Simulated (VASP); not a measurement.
OSZICAR of a VASP run on Ti$_{16}$HO:

### OSZICAR
```
       N       E                     dE             d eps       ncg     rms          rms(c)
DAV:   1    -0.129062225064E+03   -0.12906E+03   -0.29338E-02   844   0.531E-01    0.492E-01
DAV:   2    -0.130942461395E+03   -0.18802E+01   -0.91364E+00   852   0.105E+01    0.960E+00
DAV:   3    -0.129029715440E+03    0.19127E+01   -0.12090E+01   828   0.988E+00    0.399E-01
DAV:   4    -0.129056448809E+03   -0.26733E-01   -0.30462E-01   748   0.168E+00    0.231E-01
DAV:   5    -0.129057194676E+03   -0.74587E-03   -0.28580E-02   708   0.596E-01    0.168E-01
DAV:   6    -0.129056861710E+03    0.33297E-03   -0.44027E-03   700   0.259E-01    0.920E-02
DAV:   7    -0.129056789076E+03    0.72634E-04   -0.69331E-04   740   0.102E-01    0.638E-02
DAV:   8    -0.129056761941E+03    0.27136E-04   -0.30115E-04   716   0.631E-02    0.461E-02
DAV:   9    -0.129056749278E+03    0.12663E-04   -0.35764E-04   700   0.709E-02    0.434E-02
DAV:  10    -0.129056727718E+03    0.21560E-04   -0.90721E-05   700   0.365E-02    0.215E-02
DAV:  11    -0.129056722026E+03    0.56918E-05   -0.66223E-05   716   0.291E-02    0.678E-03
DAV:  12    -0.129056723671E+03   -0.16445E-05   -0.27557E-05   700   0.202E-02    0.120E-02
DAV:  13    -0.129056721868E+03    0.18026E-05   -0.59667E-06   556   0.981E-03    0.622E-03
DAV:  14    -0.129056721527E+03    0.34092E-06   -0.56233E-06   532   0.848E-03
   1 F= -.12905672E+03 E0= -.12906156E+03  d E =0.145302E-01
```

Q: Which electronic solver shows in the log?

A: It is blocked Davidson (ALGO = Normal, or the opening steps of other solvers). The INCAR had ALGO = Normal.

Q: Can the final energy be trusted as converged?

A: Yes, for this fixed geometry: the electronic loop converged. It ran with EDIFF = 1E-6, NELM = 100 (PBE GGA, plane waves, VASP's PBE PAW potentials (set 64)). This was a static run, so the atoms weren't moved, and forces of up to 0.23 eV/Å remain: the energy isn't that of a relaxed structure.

The cell is a thin slab with vacuum, built from Ti (hcp): (001) face, OH adsorbed.
